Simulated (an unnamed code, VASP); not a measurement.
**Cross-check of HfC between VASP and the unnamed code**

Aim: how closely do two programs agree when they are given the same cell, functional and k mesh? The cell is generated by rule, not measured, and may not be a known phase. The cell is taken from a series of runs on this material, whose earlier steps may have relaxed or scaled it; both programs get it as it stands.

Program: the unnamed code. Level of theory: plane waves, with VASP 6.6.1 beside it; single point at PBEsol. Results are calculated unless marked as measured.

The structure was built from a prototype and need not be the compound's stable phase.

## (1) The starting structure

Symmetry: P4/nmm, No. 129, tetragonal system. Conventional cell: a = 4.057 Å, b = 4.057 Å, c = 2.869 Å, α = 90.00°, β = 90.00°, γ = 90.00°. Hf has 4 C at 2.19 Å nearest. C has 4 Hf at 2.19 Å nearest. Farther neighbours are not listed.

As a file:

```
Hf C
1.0
    -2.86877    0.00000    0.00000
     0.00000   -2.86877   -2.86877
     0.00000   -2.86877    2.86877
Hf C
2 2
Direct
  0.00000 0.50000 0.50000
  0.00000 0.00000 0.00000
  0.70915 0.00000 0.50000
  0.29085 0.50000 0.00000
```

## (2) VASP: single point, PBEsol

With cell and atoms fixed, the geometry can't cause a difference; cores, projectors, grids and the points listed under the comparison can.

Lines of VASP's logs that name or quote its potential files are left out.

File INCAR:

```
SYSTEM = HfC
PREC = Accurate
ENCUT = 600
EDIFF = 1E-06
NELM = 120
ISMEAR = 1
SIGMA = 0.2
LREAL = .FALSE.
ALGO = Normal
GGA = PS
NBANDS = 20
LASPH = .TRUE.
LORBIT = 11
LWAVE = .FALSE.
LCHARG = .FALSE.
ISIF = 2
GGA_COMPAT = .FALSE.
KPAR = 2
```

File POSCAR:

```
HfC
1.0
   -2.8687710495      0.0000000000      0.0000000000
    0.0000000000     -2.8687710495     -2.8687710495
    0.0000000000     -2.8687710495      2.8687710495
Hf C
2 2
Direct
    0.0000000000      0.5000000000      0.5000000000
    0.0000000000      0.0000000000      0.0000000000
    0.7091487922      0.0000000000      0.5000000000
    0.2908512078      0.5000000000      0.0000000000
```

File KPOINTS:

```
Automatic mesh
0
Gamma
14 10 10
0 0 0
```

PAW data sets: Hf_pv and C (PBE family, release 64).

On the command line:

```console
$ mpirun -np 2 vasp_std
```

Numbers of over 12 decimals in the logs are rounded to 6 here.

The program printed:

```text
[banner, memory and clock lines left out]
running    2 mpi-ranks, on    1 nodes
 distrk:  each k-point on    1 cores,    2 groups
 distr:  one band on    1 cores,    1 groups

 POSCAR found type information on POSCAR HfC
 POSCAR found :  2 types and       4 ions
|                                                                             |
|               ----> ADVICE to this user running VASP <----                  |
|                                                                             |
|     You enforced a specific xc type in the INCAR file but a different       |
|     [... a line on the potential file left out ...]
|     I HOPE YOU KNOW WHAT YOU ARE DOING!                                     |
|                                                                             |

 LDA part: xc-table for (Slater+PW92), standard interpolation
 POSCAR, INCAR and KPOINTS ok, starting setup
 FFT: planning ... GRIDC
 FFT: planning ... GRID_SOFT
 FFT: planning ... GRID
 WAVECAR not read
 entering main loop
       N       E                     dE             d eps       ncg     rms          rms(c)
DAV:   1     0.101888403092E+03    0.10189E+03   -0.16710E+04  6720   0.153E+03
DAV:   2    -0.391263345534E+02   -0.14101E+03   -0.13541E+03  8492   0.329E+02
DAV:   3    -0.453600719466E+02   -0.62337E+01   -0.60573E+01  8592   0.490E+01
DAV:   4    -0.454342173912E+02   -0.74145E-01   -0.74016E-01  8504   0.546E+00
DAV:   5    -0.454350695293E+02   -0.85214E-03   -0.85199E-03  8304   0.526E-01    0.860E+01
DAV:   6    -0.400480123905E+02    0.53871E+01   -0.45010E+01  7428   0.253E+01    0.626E+01
DAV:   7    -0.397678169647E+02    0.28020E+00   -0.39589E+00  7288   0.923E+00    0.291E+01
DAV:   8    -0.396541406456E+02    0.11368E+00   -0.48571E-01  8040   0.361E+00    0.511E+00
DAV:   9    -0.396451621881E+02    0.89785E-02   -0.85822E-02  7608   0.154E+00    0.330E+00
DAV:  10    -0.396442788266E+02    0.88336E-03   -0.42531E-03  7892   0.391E-01    0.124E+00
DAV:  11    -0.396438960160E+02    0.38281E-03   -0.14345E-03  7576   0.183E-01    0.592E-01
DAV:  12    -0.396438800589E+02    0.15957E-04   -0.17351E-04  8216   0.730E-02    0.536E-02
DAV:  13    -0.396438803396E+02   -0.28067E-06   -0.36414E-06  7200   0.136E-02
   1 F= -.39643880E+02 E0= -.39643424E+02  d E =-.136914E-02
```

From OUTCAR (step 2):

```text
ion  position               nearest neighbor table
   1  0.000  0.500  0.500-   3 2.19   4 2.19   4 2.19   3 2.19   2 2.87   2 2.87   2 2.87   2 2.87
                             3 2.87   3 2.87   4 2.87   4 2.87
   2  0.000  0.000  0.000-   3 2.19   4 2.19   3 2.19   4 2.19   1 2.87   1 2.87   1 2.87   1 2.87
                             3 2.87   3 2.87   4 2.87   4 2.87
   3  0.709  0.000  0.500-   1 2.19   2 2.19   2 2.19   1 2.19   1 2.87   2 2.87   2 2.87   1 2.87

  LATTYP: Found a simple tetragonal cell.
 ALAT       =     4.0570549255
 C/A-ratio  =     0.7071067812

 Subroutine GETGRP returns: Found 16 space group operations
 (whereof  8 operations were pure point group operations)

The static configuration has the point symmetry D_2d.
 The point group associated with its full space group is D_4h.

 Found    168 irreducible k-points:

   k-points           NKPTS =    168   k-points in BZ     NKDIM =    168   number of bands    NBANDS=     20

   dimension x,y,z NGX =    24 NGY =   32 NGZ =   32
   dimension x,y,z NGXF=    48 NGYF=   64 NGZF=   64

   ENCUT  =  600.0 eV  44.10 Ry    6.64 a.u.   5.73  8.10  8.10*2*pi/ulx,y,z

   NELECT =      28.0000    total number of electrons

 k-points in reciprocal lattice and weights: Automatic mesh
   0.00000000  0.00000000  0.00000000       0.001
   0.07142857  0.00000000  0.00000000       0.001
   0.14285714  0.00000000  0.00000000       0.001
   0.21428571  0.00000000  0.00000000       0.001
   0.28571429  0.00000000  0.00000000       0.001
   0.35714286  0.00000000  0.00000000       0.001
   0.42857143  0.00000000  0.00000000       0.001
   0.50000000  0.00000000  0.00000000       0.001
   0.00000000  0.10000000  0.00000000       0.003
[...]
0.42857143  0.50000000  0.50000000       0.001
   0.50000000  0.50000000  0.50000000       0.001

 average (electrostatic) potential at core
       1 -34.4139       2 -34.4139       3 -47.3201       4 -47.3201

 E-fermi :   6.4436

 k-point     1 :       0.0000    0.0000    0.0000
  band No.  band energies     occupation
    ...
     11       4.5695      2.00000
     12       4.6066      2.00000
     13       5.6273      2.00000
     14       5.9748      2.00452
     15       5.9748      2.00452
     16       8.0182     -0.00000
     17      11.1956      0.00000
     18      12.2706      0.00000
     19      12.2706      0.00000
     20      12.8292      0.00000

 k-point     2 :       0.0714    0.0000    0.0000
  band No.  band energies     occupation
    ...
     11       4.3073      2.00000
     12       4.6543      2.00000
     13       5.9043      2.00092
     14       6.0611      2.02101
     15       6.0611      2.02101
     16       7.6626     -0.00000
     17      10.8390      0.00000
     18      12.2584      0.00000
     19      12.2584      0.00000
     20      12.8516      0.00000

 k-point     3 :       0.1429    0.0000    0.0000
  band No.  band energies     occupation
    ...
     10       3.7282      2.00000
     11       3.7282      2.00000
     12       4.7918      2.00000
     13       6.1488      2.05763
     14       6.1488      2.05763
     15       6.7186     -0.06528
     16       6.7827     -0.03748
     17      10.4013     -0.00000
     18      12.2265      0.00000
     19      12.2265      0.00000
    ...

  Total        2.0155166      9.3187915      9.3187915      0.0000000      0.0000000     -0.0000000
  in kB       68.3879044    316.1931892    316.1931892      0.0000000      0.0000000     -0.0000000
  external PRESSURE =     233.5914276 kB  Pullay stress =       0.0000000 kB

  energy-cutoff  :      600.00
  volume of cell :       47.22
      direct lattice vectors                 reciprocal lattice vectors
    -2.868771049  0.000000000  0.000000000    -0.348581320  0.000000000  0.000000000
     0.000000000 -2.868771049 -2.868771049     0.000000000 -0.174290660 -0.174290660
     0.000000000 -2.868771049  2.868771049     0.000000000 -0.174290660  0.174290660

 POSITION                                       TOTAL-FORCE (eV/Angst)
 -----------------------------------------------------------------------------------
      0.00000     -2.86877      0.00000         0.000000      0.000000     -0.000000
      0.00000      0.00000      0.00000         0.000000      0.000000     -0.000000
     -2.03439     -1.43439      1.43439         0.803832      0.000000      0.000000
     -0.83439     -1.43439     -1.43439        -0.803832     -0.000000     -0.000000
 -----------------------------------------------------------------------------------
    total drift:                               -0.000000     -0.000000      0.000000

  FREE ENERGIE OF THE ION-ELECTRON SYSTEM (eV)
  ---------------------------------------------------
  free  energy   TOTEN  =       -39.6438803396 eV

  energy  without entropy=      -39.6425111985  energy(sigma->0) =      -39.64342396

 total charge
# of ion       s       p       d       tot
------------------------------------------
    1        0.385   6.656   1.940   8.981
    2        0.385   6.656   1.940   8.981
    3        0.882   1.509   0.000   2.391
    4        0.882   1.509   0.000   2.391
--------------------------------------------------
tot          2.534  16.330   3.879  22.744

[... 3 further parts left out ...]
```

Harder data sets than Hf_pv exist (the GW ones), and pressures, volumes and forces can shift noticeably with them. The PAW data sets were made with PBE, which is usual practice but a small mismatch for other functionals.

## (3) the unnamed code: single point, PBEsol

The unnamed code runs on its default PAW (the set named soft_2) files.

The same cell, functional, mesh and smearing now go to the unnamed code, which takes its cutoff from its data sets.

File input.yaml:

```yaml
crystal:
  lattice:
    - [-2.8687710495, 0.0, 0.0]
    - [0.0, -2.8687710495, -2.8687710495]
    - [0.0, -2.8687710495, 2.8687710495]
  atoms:
    - { symbol: Hf, position: [1.0, 0.5, 0.5] }
    - { symbol: Hf, position: [1.0, 0.0, 0.0] }
    - { symbol: C, position: [0.7091487922, 0.0, 0.5] }
    - { symbol: C, position: [0.2908512078, 0.5, 0.0] }
kpoints:
  mp_grid: { grid: [14, 10, 10] }
hamiltonian:
  xc: pbesol
scf:
  occupations: { method: methfessel_paxton, width: 0.2 }
output:
  forces: true
  stress: true
  eigenvalues: true
```

On the command line:

```console
$ dft run input.yaml --threads 4 --pin off --max-ram 7168MiB --backend cpu --events-out ev --progress --plain --runs-dir out
```

The program printed:

```text
Engine: dft, aarch64-unknown-linux-gnu
Pseudopotentials: kind: paw
Pseudopotential: Hf, paw, valence charge 26, recommended cutoff 420 eV (normal), Hf.paw
Pseudopotential: C, paw, valence charge 4, recommended cutoff 420 eV (normal), C.paw
Functional definition: PBEsol
  exchange = pbesol_x
  correlation = pbesol_c
Crystal: 4 atoms, lattice volume = 47.219 Å³
Basis set: ecut = 420 eV, 929 PW (Γ), exchange–correlation on 40×60×60 points (8 copies of the dense FFT grid, shifted against one another)
Bands: 36, of which v1, the nominal top of the filled ones, is band 30 counted from 1 (29 counted from 0)
Symmetry: 16 space group operations
Space group: P4/nmm (ITA 129), of the structure as read, at distance tolerance 3.6e-5 Å
k-points: 168 of 1400
Non-local potential: Hf, projectors of the file, l = 0: 3, l = 1: 2, l = 2: 2, l = 3: 3
Non-local potential: C, projectors of the file, l = 0: 2, l = 1: 2, l = 2: 1
PAW form: soft (Blöchl's): semilocal exchange-correlation on the pseudo side does not see the compensation charge
PAW frozen core: Hf, regenerated for the run's functional, and the local potential with it (the file was generated under x = pbe(κ = 0.804, μ = 0.219515), c = pbe(β = 0.066725))
PAW frozen core: C, regenerated for the run's functional, and the local potential with it (the file was generated under x = pbe(κ = 0.804, μ = 0.219515), c = pbe(β = 0.066725))
PAW one-centre angular grid: Hf, 590 points (default); XC on 64 Gauss nodes
PAW one-centre angular grid: C, 110 points (default); XC on 64 Gauss nodes
Initial density: superposition of atomic densities (neutral atoms: chi_scale 0, normalization atom), corrected by the library's trained network
Initial wavefunctions: pseudopotential atomic-orbital guess
Functional: x = pbesol(κ = 0.804, μ = 0.123457), c = pbesol(β = 0.046)
SCF iter   1: F=—  HF=-31688.655903 eV  |F-HF|=—  |Δ(HF+E_count)|=         —  Δρ=1.26e-2  dr2=9.74e-2  ethr=1.77e-3  ⟨swp⟩=4.5  Hψ=18808  notcnv=0  defer=2
preconditioner: auto → Kerker (q_TF=auto, 2.839 Å⁻¹)  [metal: Δε(μ)=0.033 eV  Ē_g=16.804 eV  σ=0.200 eV  W_gap=0.14  n_scr=18 (ndim 8)  ℏωp=40.4 eV  f_vac=0.000  D(μ)=1.60/eV (n_scr^D=10)]
SCF iter   2: F=—  HF=-31688.638095 eV  |F-HF|=—  |Δ(HF+E_count)|=   1.78e-2  S|Δr|=    0.00e0  Δρ=4.09e-3  dr2=7.59e-3  ethr=1.62e-4  ⟨swp⟩=1.3  Hψ=7479  notcnv=0  defer=2
SCF iter   3: F=—  HF=-31688.637584 eV  |F-HF|=—  |Δ(HF+E_count)|=   5.11e-4  S|Δr|=    0.00e0  Δρ=1.39e-3  dr2=6.09e-4  ethr=1.27e-5  ⟨swp⟩=2.7  Hψ=9635  notcnv=0  defer=2
SCF iter   4: F=—  HF=-31688.637650 eV  |F-HF|=—  |Δ(HF+E_count)|=   6.59e-5  S|Δr|=    0.00e0  Δρ=7.44e-4  dr2=1.61e-4  ethr=1.02e-6  ⟨swp⟩=2.0  Hψ=10885  notcnv=0  defer=2
SCF iter   5: F=—  HF=-31688.637616 eV  |F-HF|=—  |Δ(HF+E_count)|=   3.35e-5  S|Δr|=    0.00e0  Δρ=1.71e-4  dr2=1.01e-5  ethr=2.69e-7  ⟨swp⟩=2.0  Hψ=9418  notcnv=0  defer=2
SCF iter   6: F=—  HF=-31688.637616 eV  |F-HF|=—  |Δ(HF+E_count)|=   3.29e-7  S|Δr|=    0.00e0  Δρ=2.79e-5  dr2=2.73e-7  ethr=1.69e-8  ⟨swp⟩=2.1  Hψ=7819  notcnv=0  defer=2
SCF iter   7: F=-31688.637616 eV  HF=-31688.637616 eV  |F-HF|=2.13e-8  |Δ(HF+E_count)|=   2.89e-8  S|Δr|=    0.00e0  Δρ=7.79e-6  dr2=2.53e-8  ethr=1.67e-10  ⟨swp⟩=8.6  Hψ=26002  notcnv=0
SCF 1 converged in 7 iterations: F = -31688.637616 eV  dr2 = 2.53e-8
  greatest PAW one-centre occupation: 0.998 electrons in one spin orbital (limit 2), on the Hf atom at site 1 (counted from 0), in its partial waves of l = 3
SCF converged after 7 iterations
Stability not checked: this state was not tested for a lower state beside it, because cold or Methfessel-Paxton smearing, or corrected tetrahedra, fill the levels in a way that the test cannot read (fill_not_monotonic; see scf.lower_state_search)
Free energy (F): -31688.637616 eV
Harris-Foulkes:  -31688.637616 eV  (|F-HF|=2.13e-8)
Internal energy: -31688.635788 eV  (E = F + TS)
E sigma→0 (E₀):  -31688.637159 eV
Entropy (-TS):   -0.001828 eV (-0.457 meV/atom)
Fermi energy:    21.492301 eV
Step filling:    the computed levels leave a gap of 0.0055 eV = 0.0 smearing widths at the electron count; against every level under it full and every level over it empty, smearing changes F+E_penalty+E_count by -0.261 meV and its σ→0 estimate by +0.196 meV
--- Per-component energies (eV) ---
  E_band       = 311.301860
  E_kinetic    = 1041.189438
  E_local      = -9923.269303  (includes V_loc(G=0)·N_el)
  E_nonlocal   = -2419.671082
  E_hartree    = 4728.233300
  E_xc         = -697.475488
  E_vxc        = -659.380798  (∫ρ·V_xc dr)
  E_paw        = -13809.167734  (= ΣΔE_a)
  E_vpaw       = 2815.978570  (= ΣTr[D̂ρ^β])
  E_aug_tail   = 0.000011  (compensation charges beyond the density's cutoff)
  E_ewald      = -10611.019313
  E_core_change = 2.544384  (= ΣΔE_core)
  E_smearing   = -0.001828  (= −TS)
  E_closure    = 0.000000  (closes the sum)
  Σ components = -31688.637616   (vs F -31688.637616, Δ=0.00e0)
--- Forces (eV/Å), atoms counted from 1 ---
  atom   1  Hf     0.00000000     0.00000000    -0.00000000
  atom   2  Hf     0.00000000     0.00000000    -0.00000000
  atom   3  C      0.75295521     0.00000000     0.00000000
  atom   4  C     -0.75295521    -0.00000000     0.00000000
  max |Σ_I F_I| component: 4.44e-16 eV/Å
--- Stress (GPa, compression-positive) ---
        7.512294       0.000000       0.000000
        0.000000      32.409398       0.000000
        0.000000       0.000000      32.409398
  P = ⅓ Tr σ = 24.1104 GPa (241.104 kbar)
--- Band table (eV; the first three rows and the last of 168) ---
  k-point 0: bands = [... 26 lower, 19.6070, 19.6445, 20.6759, 21.0431, 21.0431, 23.0376, 26.2208, 27.3123, ... 2 higher]
  k-point 1: bands = [... 26 lower, 19.5434, 19.5867, 20.8498, 20.9868, 21.3002, 23.1126, 25.9033, 26.7703, ... 2 higher]
  k-point 2: bands = [... 26 lower, 19.3762, 19.5292, 20.3605, 21.3483, 21.9242, 23.2219, 25.3090, 26.2047, ... 2 higher]
  k-point 167: bands = [... 26 lower, 18.3914, 18.3914, 19.0966, 19.0966, 24.9499, 24.9499, 25.0459, 25.0459, ... 2 higher]
```

The job ended after 3.3 s (4 threads of Arm Neoverse V2, shared host; peak memory 0.49 GiB).

The run ends at a pressure of 24.11 GPa, with forces up to 0.75 eV/Å.

## (4) Comparison

Known differences besides the PAW data sets themselves: the data sets differ in valence electrons: 60 a cell in the unnamed code, 28 in VASP; the data sets hold 60 valence electrons in the unnamed code (default PAW (the set named soft_2) files) and 28 in VASP; the cutoff is 420 eV in the unnamed code and 600 eV in VASP; the unnamed code makes its cores anew for this functional, VASP keeps those of its PBE data sets. Total energies have different zeros and are not compared.

Both answers:

| quantity | unnamed code | VASP | difference |
| --- | --- | --- | --- |
| pressure (GPa) | 24.11 | 23.36 | +0.75 |

Forces (eV/Å; atoms numbered as in POSCAR):

```csv
atom,"unnamed code x, y, z","VASP x, y, z"
Hf1,"0.000, 0.000, 0.000","0.000, 0.000, 0.000"
Hf2,"0.000, 0.000, 0.000","0.000, 0.000, 0.000"
C3,"0.753, 0.000, 0.000","0.804, 0.000, 0.000"
C4,"-0.753, 0.000, 0.000","-0.804, 0.000, 0.000"
```

The forces differ by 21 meV/Å r.m.s., which is 6.3 % of the r.m.s. force of 0.33 eV/Å (both taken over all components).

## (5) Further runs

The difference is large enough to ask for its cause, so further runs change the set-up of one program at a time, as the table lists.

| run | r.m.s. force difference (% of the r.m.s. force) |
| --- | --- |
| as above | 6.3 |
| VASP with the data sets Hf_sv and C | 8.4 |

## (6) VASP: single point, PBEsol

A single point gives forces, pressure and levels at one fixed geometry, so differences don't come from the geometry; what else differs is listed under the comparison.

Edit INCAR of step 2 so:

```diff
@@ -10,3 +10,3 @@
 GGA = PS
-NBANDS = 20
+NBANDS = 36
 LASPH = .TRUE.
```

File POSCAR:

```
HfC
1.0
   -2.8687710495      0.0000000000      0.0000000000
    0.0000000000      0.0000000000     -5.7375420989
    0.0000000000     -5.7375420989     -2.8687710495
Hf C
4 4
Direct
    0.0000000000      0.5000000000      0.0000000000
    0.0000000000      0.0000000000      0.0000000000
    0.0000000000      0.2500000000      0.5000000000
    0.0000000000      0.7500000000      0.5000000000
    0.4721134944      0.6250000000      0.2500000000
    0.5278865056      0.1250000000      0.2500000000
    0.5278865056      0.3750000000      0.7500000000
    0.4721134944      0.8750000000      0.7500000000
```

File KPOINTS:

```
Automatic mesh
0
Gamma
12 8 8
0 0 0
```

On the command line:

```console
$ mpirun -np 2 vasp_std
```

The program printed:

```text
[banner, memory and clock lines left out]
running    2 mpi-ranks, on    1 nodes
[...]
[... a notice as in an earlier step ...]

 LDA part: xc-table for (Slater+PW92), standard interpolation
 POSCAR, INCAR and KPOINTS ok, starting setup
[...]
entering main loop
       N       E                     dE             d eps       ncg     rms          rms(c)
DAV:   1     0.251072928521E+03    0.25107E+03   -0.33115E+04 10592   0.171E+03
DAV:   2    -0.701911973948E+02   -0.32126E+03   -0.31166E+03 12596   0.388E+02
DAV:   3    -0.894445989599E+02   -0.19253E+02   -0.18780E+02 13088   0.641E+01
DAV:   4    -0.897955183486E+02   -0.35092E+00   -0.34994E+00 12760   0.896E+00
[...]
DAV:  12    -0.781569548362E+02    0.14321E-03   -0.76582E-04 13024   0.110E-01    0.903E-02
DAV:  13    -0.781569498783E+02    0.49579E-05   -0.38931E-05 12564   0.337E-02    0.149E-01
DAV:  14    -0.781569503215E+02   -0.44327E-06   -0.44581E-06 10868   0.910E-03
   1 F= -.78156950E+02 E0= -.78155879E+02  d E =-.321349E-02
```

From OUTCAR (step 6):

```text
  Total       -1.2425205      0.1358724     -0.4409326      0.0000000      0.0000000      0.0000000
  in kB      -21.0798001      2.3051225     -7.4805769      0.0000000      0.0000000      0.0000000
  external PRESSURE =      -8.7517515 kB  Pullay stress =       0.0000000 kB

 POSITION                                       TOTAL-FORCE (eV/Angst)
 -----------------------------------------------------------------------------------
      0.00000      0.00000     -2.86877         0.000000      0.000000      0.000000
      0.00000      0.00000      0.00000         0.000000      0.000000      0.000000
      0.00000     -2.86877     -2.86877         0.000000      0.000000     -0.000000
      0.00000     -2.86877     -5.73754         0.000000      0.000000     -0.000000
     -1.35439     -1.43439     -4.30316         0.123544     -0.057454     -0.000000
     -1.51439     -1.43439     -1.43439        -0.123544     -0.057454     -0.000000
     -1.51439     -4.30316     -4.30316        -0.123544      0.057454      0.000000
     -1.35439     -4.30316     -7.17193         0.123544      0.057454      0.000000
 -----------------------------------------------------------------------------------
    total drift:                               -0.000000     -0.000000     -0.000000

  FREE ENERGIE OF THE ION-ELECTRON SYSTEM (eV)
  ---------------------------------------------------
  free  energy   TOTEN  =       -78.1569503215 eV

  energy  without entropy=      -78.1537368339  energy(sigma->0) =      -78.15587916

[... 3 further parts left out ...]
[key lines of the parts left out:]
E-fermi :   6.7081
```

The run ends at a pressure of -0.88 GPa, with forces up to 0.14 eV/Å.

(Part 1 of 2 ends here.)

[Lines on the potential files, build, host, timing and source positions are cut from VASP's logs without a mark.]

[Logs are printed without paths, hosts, clocks, repeated set-up lines and the standing remarks that a program may print on its own settings, such as how far it seeks lower states.]

[Hosts, paths, dates, database ids (printed as entryN), source tags and the programs' standing remarks are cut or masked in the printed files.]
